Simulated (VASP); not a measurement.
# InBi3Se6 (Fm-3m) in VASP: a series of runs

Aim: see how the results for InBi3Se6 move with the level of theory and the settings. Levels: PBEsol, r2SCAN+rVV10. Tasks: single point, relaxation of cell and atoms.

Program: VASP 6.6.1. These are calculated values, not measurements. Logs are shortened: lines on timing, memory, paths and dates and some standing lists are left out, and cuts for length are marked.

## (1) The cell of the first run

It takes space group Fm-3m (No. 225, cubic). Conventional cell: a = 10.479 Å, b = 10.479 Å, c = 10.479 Å, α = 90.00°, β = 90.00°, γ = 90.00°. Within 3.4 Å of In (site symmetry m-3m) lie 6 Se at 2.57 Å. Within 4.9 Å of Bi (site symmetry -43m) lie 12 Se at 3.71 Å and 4 In at 4.54 Å and 4 Bi at 4.54 Å. Bi (site symmetry m-3m) has 6 Se at 2.67 Å within 3.5 Å. Se (site symmetry 4mm) has 1 In at 2.57 Å and 1 Bi at 2.67 Å within 3.4 Å.

## (2) Single point, PBEsol

INCAR reads:

```
ALGO = Normal
EDIFF = 1E-6
ENCUT = 500
GGA = PS
GGA_COMPAT = False
ISIF = 2
ISMEAR = -1
LASPH = True
LCHARG = False
LREAL = False
LWAVE = False
NBANDS = 58
NELM = 120
PREC = Accurate
SIGMA = 0.03
```

KPOINTS reads:

```
k-points
0
Gamma
  4 4 4
```

POSCAR reads:

```
InBi3Se6
1.0
    0.0000000000      5.2393849521      5.2393849521
    5.2393849521      0.0000000000      5.2393849521
    5.2393849521      5.2393849521      0.0000000000
In Bi Se
1 3 6
Direct
    0.0000000000      0.0000000000      0.0000000000
    0.2500000000      0.2500000000      0.2500000000
    0.7500000000      0.7500000000      0.7500000000
    0.5000000000      0.5000000000      0.5000000000
    0.7550495992      0.2449504008      0.2449504008
    0.2449504008      0.7550495992      0.7550495992
    0.2449504008      0.7550495992      0.2449504008
    0.7550495992      0.2449504008      0.7550495992
    0.2449504008      0.2449504008      0.7550495992
    0.7550495992      0.7550495992      0.2449504008
```

Potentials or basis: VASP PAW PBE potentials, release 64 (In_d, Bi_d, Se).

The run is started by

```
$ cat potpaw_PBE.64/In_d/POTCAR potpaw_PBE.64/Bi_d/POTCAR potpaw_PBE.64/Se/POTCAR > POTCAR
$ mpirun -np 1 vasp_std > vasp.out
```

OUTCAR:

```text
EDIFF = 1E-6
   ENCUT = 500
   GGA = PS
   ISIF = 2
   ISMEAR = -1
   LASPH = True
   LREAL = False
   NELM = 120
   PREC = Accurate

 ion  position               nearest neighbor table
   1  0.000  0.000  0.000-   5 2.57   6 2.57   7 2.57   8 2.57   9 2.57  10 2.57
   2  0.250  0.250  0.250-
   3  0.750  0.750  0.750-
   4  0.500  0.500  0.500-   5 2.67   6 2.67   7 2.67   8 2.67   9 2.67  10 2.67
   5  0.755  0.245  0.245-   1 2.57   4 2.67
   6  0.245  0.755  0.755-   1 2.57   4 2.67
   7  0.245  0.755  0.245-   1 2.57   4 2.67
   8  0.755  0.245  0.755-   1 2.57   4 2.67
   9  0.245  0.245  0.755-   1 2.57   4 2.67
  10  0.755  0.755  0.245-   1 2.57   4 2.67

  LATTYP: Found a face centered cubic cell.
 ALAT       =    10.4787699042

  Lattice vectors:

 A1 = (   0.0000000000,   5.2393849521,   5.2393849521)
 A2 = (   5.2393849521,   0.0000000000,   5.2393849521)
 A3 = (   5.2393849521,   5.2393849521,   0.0000000000)

Analysis of symmetry for initial positions (statically):
=====================================================================
 Subroutine PRICEL returns:
 Original cell was already a primitive cell.

 Routine SETGRP: Setting up the symmetry group for a
 face centered cubic supercell.

 Subroutine GETGRP returns: Found 48 space group operations
 (whereof 48 operations were pure point group operations)
 out of a pool of 48 trial point group operations.

The static configuration has the point symmetry O_h .

Analysis of symmetry for dynamics (positions and initial velocities):
=====================================================================
 Subroutine PRICEL returns:
 Original cell was already a primitive cell.

 Routine SETGRP: Setting up the symmetry group for a
 face centered cubic supercell.

 Subroutine GETGRP returns: Found 48 space group operations
 (whereof 48 operations were pure point group operations)
 out of a pool of 48 trial point group operations.

The dynamic configuration has the point symmetry O_h .

 Subroutine INISYM returns: Found 48 space group operations
 (whereof 48 operations are pure point group operations),
 and found     1 'primitive' translations

----------------------------------------------------------------------------------------

                                     Primitive cell

  volume of cell :     287.6543

  direct lattice vectors                    reciprocal lattice vectors
     0.000000000  5.239384952  5.239384952    -0.095431049  0.095431049  0.095431049
     5.239384952  0.000000000  5.239384952     0.095431049 -0.095431049  0.095431049
     5.239384952  5.239384952  0.000000000     0.095431049  0.095431049 -0.095431049

  length of vectors
     7.409609258  7.409609258  7.409609258     0.165291425  0.165291425  0.165291425

  position of ions in fractional coordinates (direct lattice)
     0.000000000  0.000000000  0.000000000
     0.250000000  0.250000000  0.250000000
     0.750000000  0.750000000  0.750000000
     0.500000000  0.500000000  0.500000000
     0.755049599  0.244950401  0.244950401
     0.244950401  0.755049599  0.755049599
     0.244950401  0.755049599  0.244950401
     0.755049599  0.244950401  0.755049599
     0.244950401  0.244950401  0.755049599
     0.755049599  0.755049599  0.244950401

  ion indices of the primitive-cell ions
   primitive index   ion index
                 1           1
                 2           2
                 3           3
                 4           4
                 5           5
                 6           6
                 7           7
                 8           8
                 9           9
                10          10

----------------------------------------------------------------------------------------

 KPOINTS: k-points

Automatic generation of k-mesh.
 Grid dimensions read from file:
 generate k-points for:    4    4    4

 Generating k-lattice:

  Cartesian coordinates                     Fractional coordinates (reciprocal lattice)
    -0.023857762  0.023857762  0.023857762     0.250000000  0.000000000  0.000000000
     0.023857762 -0.023857762  0.023857762     0.000000000  0.250000000  0.000000000
     0.023857762  0.023857762 -0.023857762     0.000000000  0.000000000  0.250000000

  Length of vectors
     0.041322856  0.041322856  0.041322856

  Shift w.r.t. Gamma in fractional coordinates (k-lattice)
     0.000000000  0.000000000  0.000000000

 Subroutine IBZKPT returns following result:
 ===========================================

 Found      8 irreducible k-points:

 Following reciprocal coordinates:
            Coordinates               Weight
  0.000000  0.000000  0.000000      1.000000
  0.250000  0.000000  0.000000      8.000000
  0.500000  0.000000  0.000000      4.000000
  0.250000  0.250000  0.000000      6.000000
  0.500000  0.250000  0.000000     24.000000
 -0.250000  0.250000  0.000000     12.000000
  0.500000  0.500000  0.000000      3.000000
 -0.250000  0.500000  0.250000      6.000000
   k-points           NKPTS =      8   k-points in BZ     NKDIM =      8   number of bands    NBANDS=     58
   number of dos      NEDOS =    301   number of ions     NIONS =     10
   total plane-waves  NPLWV = 157464
   dimension x,y,z NGX =    54 NGY =   54 NGZ =   54
   dimension x,y,z NGXF=   108 NGYF=  108 NGZF=  108
   ions per type =               1   3   6
   NGX,Y,Z   is equivalent  to a cutoff of  12.12, 12.12, 12.12 a.u.
   NGXF,Y,Z  is equivalent  to a cutoff of  24.23, 24.23, 24.23 a.u.
 SYSTEM =  unknown system
   PREC   = accura    normal or accurate (medium, high low for compatibility)
   ISTART =      0    job   : 0-new  1-cont  2-samecut
   ICHARG =      2    charge: 1-file 2-atom 10-const
   ISPIN  =      1    spin polarized calculation?
   LNONCOLLINEAR =      F non collinear calculations
   LSORBIT =      F    spin-orbit coupling
   LASPH  =      T    aspherical Exc in radial PAW
   ENCUT  =  500.0 eV  36.75 Ry    6.06 a.u.  13.51 13.51 13.51*2*pi/ulx,y,z
   NELM   =    120;   NELMIN=  2; NELMDL= -5     # of ELM steps
   EDIFF  = 0.1E-05   stopping-criterion for ELM
   LREAL  =      F    real-space projection
   EDIFFG = 0.1E-04   stopping-criterion for IOM
   NSW    =      0    number of steps for IOM
   IBRION =     -1    ionic relax: 0-MD 1-quasi-New 2-CG
   NFREE  =      0    steps in history (QN), initial steepest desc. (CG)
   ISIF   =      2    stress and relaxation
   ISYM   =      2    0-nonsym 1-usesym 2-fastsym
   POTIM  = 0.5000    time-step for ionic-motion
   TEBEG  =    0.0;   TEEND  =   0.0 temperature during run
   PSTRESS=    0.0 pullay stress
   NELECT =      94.0000    total number of electrons
   NUPDOWN=      -1.0000    fix difference up-down
   EMIN   =  10.00;   EMAX   =-10.00  energy-range for DOS
   EFERMI =   0.00;   METHOD = LEGACY
   ISMEAR =    -1;   SIGMA  =   0.03  broadening in eV -4-tet -1-fermi 0-gaus
   EFERMI_NEDOS =   21; number of points for ismear=-14 and -15
   IALGO  =     38    algorithm
   IMIX   =      4    mixing-type and parameters
     AMIX     =   0.40;   BMIX     =  1.00
     AMIX_MAG =   1.60;   BMIX_MAG =  1.00
  volume/ion in A,a.u.               =      28.77       194.12
  Fermi-wavevector in a.u.,A,eV,Ry     =   1.127614  2.130882 17.299990  1.271513
  Thomas-Fermi vector in A             =   2.264301
   LORBIT       =      0    0 simple, 1 ext, 2 COOP (PROOUT), +10 PAW based schemes
   GGA     = PS    functional components
   LHFCALC =     F    Hartree Fock is set to
   AEXX    =    0.0000 exact exchange contribution
   IVDW    =     0    specifies the selected vdW correction
   LEPSILON=     F    determine dielectric tensor
   LRPA    =     F    only Hartree local field effects (RPA)
 non-spin polarized calculation
  energy-cutoff  :      500.00
  volume of cell :      287.65
 maximum number of plane-waves:      7391
   NGX = 27   NGY = 27   NGZ = 27

 number of electron      94.0000034 magnetization

 Free energy of the ion-electron system (eV)
  ---------------------------------------------------
  ext. energy  EPLUGINS =         0.00000000
  ---------------------------------------------------
  free energy    TOTEN  =       -35.86064942 eV

  energy without entropy =      -35.82932455  energy(sigma->0) =      -35.84498699

 E-fermi :   4.1696     XC(G=0):  -9.5796

 val. band max:        4.1599421452   @ k =   0.5000   0.2500   0.0000
 cond. band min:       4.1898843494   @ k =   0.2500   0.0000   0.0000
 fundamental gap:      0.0299422042
 Fermi energy:         4.1695899685

 k-point     1 :       0.0000    0.0000    0.0000
  band No.  band energies     occupation
      1     -19.3481      2.00000
      2     -19.3481      2.00000
      3     -19.3463      2.00000
      4     -19.3463      2.00000
      5     -19.3453      2.00000
      6     -19.3453      2.00000
[... 50 lines left out ...]
     57       8.9239      0.00000
     58       8.9276      0.00000

 k-point     2 :       0.2500    0.0000    0.0000
  band No.  band energies     occupation
      1     -19.3478      2.00000
      2     -19.3478      2.00000
      3     -19.3465      2.00000
      4     -19.3465      2.00000
      5     -19.3452      2.00000
      6     -19.3452      2.00000
[... 50 lines left out ...]
     57       9.3771      0.00000
     58       9.3812      0.00000

 k-point     3 :       0.5000    0.0000    0.0000
  band No.  band energies     occupation
      1     -19.3471      2.00000
      2     -19.3471      2.00000
      3     -19.3471      2.00000
      4     -19.3471      2.00000
      5     -19.3449      2.00000
      6     -19.3449      2.00000
[... 240 lines left out ...]
      3     -19.3469      2.00000
      4     -19.3463      2.00000
      5     -19.3454      2.00000
      6     -19.3449      2.00000
[... 50 lines left out ...]
     57       8.0037      0.00000
     58      10.1299      0.00000

 k-point     8 :      -0.2500    0.5000    0.2500
  band No.  band energies     occupation
      1     -19.3476      2.00000
      2     -19.3476      2.00000
      3     -19.3467      2.00000
      4     -19.3467      2.00000
      5     -19.3451      2.00000
      6     -19.3451      2.00000
[... 50 lines left out ...]
     57      10.0438      0.00000
     58      10.7811      0.00000

------------------------ aborting loop because EDIFF is reached ----------------------------------------

  FORCE on cell =-STRESS in cart. coord.  units (eV):
  Direction    XX          YY          ZZ          XY          YZ          ZX
  --------------------------------------------------------------------------------------
  -------------------------------------------------------------------------------------
  Total        0.0846908      0.0846908      0.0846908      0.0000000      0.0000000     -0.0000000
  in kB        0.4717110      0.4717110      0.4717110      0.0000000      0.0000000     -0.0000000
  external PRESSURE =       0.4717110 kB  Pullay stress =       0.0000000 kB

 VOLUME and BASIS-vectors are now :
 -----------------------------------------------------------------------------
  energy-cutoff  :      500.00
  volume of cell :      287.65
      direct lattice vectors                 reciprocal lattice vectors
     0.000000000  5.239384952  5.239384952    -0.095431049  0.095431049  0.095431049
     5.239384952  0.000000000  5.239384952     0.095431049 -0.095431049  0.095431049
     5.239384952  5.239384952  0.000000000     0.095431049  0.095431049 -0.095431049

 POSITION                                       TOTAL-FORCE (eV/Angst)
 -----------------------------------------------------------------------------------
      0.00000      0.00000      0.00000        -0.000000      0.000000      0.000000
      2.61969      2.61969      2.61969        -0.000000      0.000000      0.000000
      7.85908      7.85908      7.85908        -0.000000     -0.000000      0.000000
      5.23938      5.23938      5.23938        -0.000000      0.000000      0.000000
      2.56678      5.23938      5.23938        -0.001353      0.000000      0.000000
      7.91199      5.23938      5.23938         0.001353      0.000000      0.000000
      5.23938      2.56678      5.23938        -0.000000     -0.001353      0.000000
      5.23938      7.91199      5.23938        -0.000000      0.001353      0.000000
      5.23938      5.23938      2.56678        -0.000000      0.000000     -0.001353
      5.23938      5.23938      7.91199        -0.000000      0.000000      0.001353
 -----------------------------------------------------------------------------------
    total drift:                                0.000000      0.000000      0.000000

  FREE ENERGIE OF THE ION-ELECTRON SYSTEM (eV)
  ---------------------------------------------------
  free  energy   TOTEN  =       -35.8606494205 eV

  energy  without entropy=      -35.8293245508  energy(sigma->0) =      -35.84498699
```

It took 1.7 min on 1 thread of Oxide Virtual Turin-like, shared host; peak memory 0.43 GiB.

What came out:

| Quantity | Value |
| --- | --- |
| Free energy | -35.8606 eV |
| Pressure | 0.0 GPa |
| Band gap on the k mesh | zero (bands 47 and 48 overlap by 0.65 eV) |

Levels at points of the mesh, in eV from the Fermi level:
```csv
k point,band 42,band 43,band 44,band 45,band 46,band 47,band 48,band 49,band 50,band 51
"(0.00, 0.00, 0.00)",-1.00,-0.62,-0.62,0.25,0.25,0.25,1.78,1.78,1.78,1.87
"(0.50, 0.00, 0.00)",-0.66,-0.66,-0.62,-0.62,-0.55,-0.49,-0.41,-0.06,0.55,1.52
"(0.50, 0.50, 0.00)",-1.44,-0.90,-0.90,-0.70,-0.65,-0.36,0.23,0.85,1.00,1.00
```

Caveat: the PAW data sets were made with another functional, which shifts forces and pressure a little; spin-orbit coupling is left out, which moves the levels of the heavy elements.

(Part 1 of 2 ends here.)

The gap in the log of VASP goes by the Fermi energy; the results here count the filled bands.